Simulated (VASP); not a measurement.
OSZICAR of a VASP run on C$_{31}$Si$_{31}$:

File OSZICAR:
```
...
RMM:  13    -0.455830241849E+03   -0.73521E-01   -0.13726E-01   319   0.570E-01    0.273E+00
RMM:  14    -0.455755169291E+03    0.75073E-01   -0.41342E-02   321   0.357E-01    0.436E-01
RMM:  15    -0.455760999159E+03   -0.58299E-02   -0.13389E-02   325   0.184E-01    0.986E-01
RMM:  16    -0.455754452646E+03    0.65465E-02   -0.25813E-03   313   0.974E-02    0.925E-02
RMM:  17    -0.455756584622E+03   -0.21320E-02   -0.86571E-04   318   0.517E-02    0.555E-01
RMM:  18    -0.455755025772E+03    0.15588E-02   -0.55076E-04   319   0.355E-02    0.282E-01
RMM:  19    -0.455754651883E+03    0.37389E-03   -0.48017E-04   309   0.301E-02    0.104E-01
RMM:  20    -0.455754608424E+03    0.43459E-04   -0.43533E-05   221   0.147E-02    0.266E-02
RMM:  21    -0.455754612889E+03   -0.44655E-05   -0.11311E-05   191   0.653E-03
   1 F= -.45575461E+03 E0= -.45572647E+03  d E =-.455755E+03
       N       E                     dE             d eps       ncg     rms          rms(c)
DAV:   1    -0.456244294393E+03   -0.48969E+00   -0.95758E+01   328   0.241E+01    0.367E+00
RMM:   2    -0.456755403832E+03   -0.51111E+00   -0.28760E+00   312   0.415E+00    0.437E+00
RMM:   3    -0.456358800300E+03    0.39660E+00   -0.48597E-01   315   0.165E+00    0.228E+00
RMM:   4    -0.456392885363E+03   -0.34085E-01   -0.15019E-01   325   0.787E-01    0.289E+00
RMM:   5    -0.456301518862E+03    0.91367E-01   -0.11523E-01   314   0.635E-01    0.114E+00
RMM:   6    -0.456313996938E+03   -0.12478E-01   -0.54305E-02   314   0.436E-01    0.165E+00
RMM:   7    -0.456307265439E+03    0.67315E-02   -0.20323E-02   314   0.256E-01    0.132E+00
RMM:   8    -0.456296261703E+03    0.11004E-01   -0.39242E-03   313   0.132E-01    0.245E-01
RMM:   9    -0.456296763988E+03   -0.50228E-03   -0.12482E-03   319   0.663E-02    0.315E-01
RMM:  10    -0.456296247877E+03    0.51611E-03   -0.18226E-04   313   0.317E-02    0.113E-01
RMM:  11    -0.456296220415E+03    0.27461E-04   -0.16939E-04   304   0.208E-02    0.755E-02
RMM:  12    -0.456296189099E+03    0.31316E-04   -0.22855E-05   207   0.107E-02    0.855E-03
RMM:  13    -0.456296189866E+03   -0.76646E-06   -0.53121E-06   187   0.484E-03
   2 F= -.45629619E+03 E0= -.45626801E+03  d E =-.541577E+00
       N       E                     dE             d eps       ncg     rms          rms(c)
DAV:   1    -0.456405983694E+03   -0.10979E+00   -0.81356E+00   344   0.723E+00    0.988E-01
RMM:   2    -0.456472645176E+03   -0.66661E-01   -0.24184E-01   312   0.118E+00    0.257E+00
RMM:   3    -0.456414994023E+03    0.57651E-01   -0.44931E-02   315   0.489E-01    0.558E-01
RMM:   4    -0.456420237014E+03   -0.52430E-02   -0.16426E-02   318   0.250E-01    0.120E+00
RMM:   5    -0.456410709706E+03    0.95273E-02   -0.67144E-03   317   0.153E-01    0.317E-01
RMM:   6    -0.456410328335E+03    0.38137E-03   -0.31497E-03   313   0.114E-01    0.961E-02
RMM:   7    -0.456410359941E+03   -0.31606E-04   -0.57477E-04   326   0.533E-02    0.361E-02
RMM:   8    -0.456410367407E+03   -0.74655E-05   -0.12102E-04   319   0.245E-02    0.160E-02
RMM:   9    -0.456410367810E+03   -0.40358E-06   -0.22358E-05   200   0.109E-02
   3 F= -.45641037E+03 E0= -.45638218E+03  d E =-.655755E+00
       N       E                     dE             d eps       ncg     rms          rms(c)
DAV:   1    -0.456541044046E+03   -0.13068E+00   -0.21247E+01   328   0.114E+01    0.132E+00
RMM:   2    -0.456651418336E+03   -0.11037E+00   -0.37376E-01   312   0.144E+00    0.317E+00
RMM:   3    -0.456543376531E+03    0.10804E+00   -0.75395E-02   319   0.587E-01    0.671E-01
RMM:   4    -0.456561303757E+03   -0.17927E-01   -0.32666E-02   316   0.329E-01    0.185E+00
RMM:   5    -0.456535867958E+03    0.25436E-01   -0.13514E-02   315   0.212E-01    0.240E-01
RMM:   6    -0.456536302217E+03   -0.43426E-03   -0.44321E-03   320   0.133E-01    0.115E-01
RMM:   7    -0.456536360747E+03   -0.58531E-04   -0.77464E-04   330   0.604E-02    0.559E-02
RMM:   8    -0.456536369388E+03   -0.86404E-05   -0.16726E-04   316   0.281E-02    0.322E-02
RMM:   9    -0.456536369972E+03   -0.58428E-06   -0.34216E-05   220   0.129E-02
   4 F= -.45653637E+03 E0= -.45650817E+03  d E =-.126002E+00
       N       E                     dE             d eps       ncg     rms          rms(c)
DAV:   1    -0.456536407546E+03   -0.38158E-04   -0.75082E-03   360   0.214E-01    0.225E-02
RMM:   2    -0.456536420863E+03   -0.13318E-04   -0.12231E-04   312   0.267E-02    0.462E-02
RMM:   3    -0.456536411472E+03    0.93918E-05   -0.24442E-05   209   0.108E-02    0.185E-02
RMM:   4    -0.456536408442E+03    0.30294E-05   -0.10116E-05   190   0.606E-03
   5 F= -.45653641E+03 E0= -.45650820E+03  d E =-.126041E+00
       N       E                     dE             d eps       ncg     rms          rms(c)
DAV:   1    -0.456589827601E+03   -0.53416E-01   -0.11446E+01   320   0.820E+00    0.824E-01
RMM:   2    -0.456612639334E+03   -0.22812E-01   -0.17321E-01   312   0.101E+00    0.170E+00
RMM:   3    -0.456597515322E+03    0.15124E-01   -0.36129E-02   331   0.406E-01    0.659E-01
RMM:   4    -0.456594005105E+03    0.35102E-02   -0.10857E-02   315   0.215E-01    0.525E-01
RMM:   5    -0.456593914161E+03    0.90943E-04   -0.36176E-03   317   0.117E-01    0.510E-01
RMM:   6    -0.456592443957E+03    0.14702E-02   -0.22866E-03   314   0.930E-02    0.727E-02
RMM:   7    -0.456592481003E+03   -0.37047E-04   -0.36813E-04   317   0.449E-02    0.215E-02
RMM:   8    -0.456592492230E+03   -0.11227E-04   -0.10371E-04   314   0.207E-02    0.923E-03
RMM:   9    -0.456592492517E+03   -0.28715E-06   -0.15767E-05   189   0.914E-03
   6 F= -.45659249E+03 E0= -.45656428E+03  d E =-.560841E-01
       N       E                     dE             d eps       ncg     rms          rms(c)
DAV:   1    -0.456592530415E+03   -0.38185E-04   -0.89680E-03   368   0.229E-01    0.241E-02
RMM:   2    -0.456592551219E+03   -0.20804E-04   -0.14190E-04   312   0.288E-02    0.530E-02
RMM:   3    -0.456592538189E+03    0.13030E-04   -0.29957E-05   212   0.119E-02    0.189E-02
RMM:   4    -0.456592534853E+03    0.33361E-05   -0.78911E-06   189   0.584E-03
   7 F= -.45659253E+03 E0= -.45656433E+03  d E =-.561264E-01
       N       E                     dE             d eps       ncg     rms          rms(c)
DAV:   1    -0.456610433516E+03   -0.17895E-01   -0.40314E+00   320   0.507E+00    0.624E-01
RMM:   2    -0.456647705978E+03   -0.37272E-01   -0.77329E-02   312   0.650E-01    0.214E+00
RMM:   3    -0.456611644437E+03    0.36062E-01   -0.14738E-02   315   0.271E-01    0.268E-01
RMM:   4    -0.456613174891E+03   -0.15305E-02   -0.54141E-03   321   0.147E-01    0.599E-01
RMM:   5    -0.456611106617E+03    0.20683E-02   -0.17049E-03   320   0.776E-02    0.179E-01
RMM:   6    -0.456610979949E+03    0.12667E-03   -0.67566E-04   312   0.539E-02    0.560E-02
RMM:   7    -0.456610986876E+03   -0.69265E-05   -0.16760E-04   326   0.273E-02    0.334E-02
RMM:   8    -0.456610985295E+03    0.15808E-05   -0.30634E-05   212   0.124E-02
   8 F= -.45661099E+03 E0= -.45658278E+03  d E =-.184504E-01
       N       E                     dE             d eps       ncg     rms          rms(c)
DAV:   1    -0.456611004214E+03   -0.17338E-04   -0.34896E-03   376   0.148E-01    0.258E-02
RMM:   2    -0.456611132156E+03   -0.12794E-03   -0.10461E-04   310   0.212E-02    0.146E-01
RMM:   3    -0.456611001256E+03    0.13090E-03   -0.29103E-05   208   0.107E-02    0.870E-03
RMM:   4    -0.456611004111E+03   -0.28544E-05   -0.72134E-06   183   0.568E-03
   9 F= -.45661100E+03 E0= -.45658280E+03  d E =-.184693E-01
       N       E                     dE             d eps       ncg     rms          rms(c)
DAV:   1    -0.456615193445E+03   -0.41922E-02   -0.82881E-01   320   0.237E+00    0.251E-01
RMM:   2    -0.456616973587E+03   -0.17801E-02   -0.16104E-02   312   0.317E-01    0.435E-01
RMM:   3    -0.456616333472E+03    0.64011E-03   -0.32012E-03   333   0.126E-01    0.222E-01
RMM:   4    -0.456615834017E+03    0.49946E-03   -0.76291E-04   315   0.604E-02    0.674E-02
RMM:   5    -0.456615882965E+03   -0.48948E-04   -0.65241E-04   314   0.479E-02    0.114E-01
RMM:   6    -0.456615815514E+03    0.67451E-04   -0.10478E-04   305   0.227E-02    0.252E-02
RMM:   7    -0.456615806421E+03    0.90927E-05   -0.40877E-05   232   0.123E-02
  10 F= -.45661581E+03 E0= -.45658760E+03  d E =-.480231E-02
       N       E                     dE             d eps       ncg     rms          rms(c)
DAV:   1    -0.456615809265E+03    0.62488E-05   -0.16694E-04   336   0.327E-02    0.626E-03
RMM:   2    -0.456615809546E+03   -0.28163E-06   -0.67645E-06   180   0.713E-03    0.984E-03
RMM:   3    -0.456615809246E+03    0.30017E-06   -0.94035E-07   150   0.261E-03    0.674E-03
RMM:   4    -0.456615808954E+03    0.29184E-06   -0.14091E-06   150   0.241E-03
  11 F= -.45661581E+03 E0= -.45658760E+03  d E =-.480484E-02
       N       E                     dE             d eps       ncg     rms          rms(c)
DAV:   1    -0.456617009173E+03   -0.11999E-02   -0.24291E-01   328   0.132E+00    0.156E-01
RMM:   2    -0.456619587542E+03   -0.25784E-02   -0.48691E-03   313   0.162E-01    0.652E-01
RMM:   3    -0.456617038562E+03    0.25490E-02   -0.11224E-03   319   0.695E-02    0.742E-02
RMM:   4    -0.456617009379E+03    0.29184E-04   -0.32011E-04   312   0.376E-02    0.440E-02
RMM:   5    -0.456617117229E+03   -0.10785E-03   -0.14929E-04   306   0.217E-02    0.141E-01
RMM:   6    -0.456616999394E+03    0.11784E-03   -0.64427E-05   269   0.149E-02    0.121E-02
RMM:   7    -0.456617001840E+03   -0.24465E-05   -0.12882E-05   190   0.770E-03
  12 F= -.45661700E+03 E0= -.45658879E+03  d E =-.119289E-02
```

Which electronic solver shows in the log?

Both blocked Davidson (DAV) and RMM-DIIS (RMM): from the second ionic step on, each opens with one Davidson step and goes on with RMM-DIIS. The INCAR had ALGO = Fast.

Can the final energy be trusted as converged?

The calculation finished and met its thresholds. It stopped with EDIFF = 1E-5, NELM = 100, NSW = 60 and EDIFFG = -0.03 after 12 ionic steps (PBE GGA, plane waves, VASP's PBE PAW potentials (set 64)).  The supercell is sampled at Γ alone, which is coarse: total energies, pressure and levels can be off, energies of defects by several tenths of an eV.

The cell is a supercell with a defect, built from SiC (zinc blende): vac_Si-vac_C. The run is not spin-polarised, so no state with unpaired spins was tried.
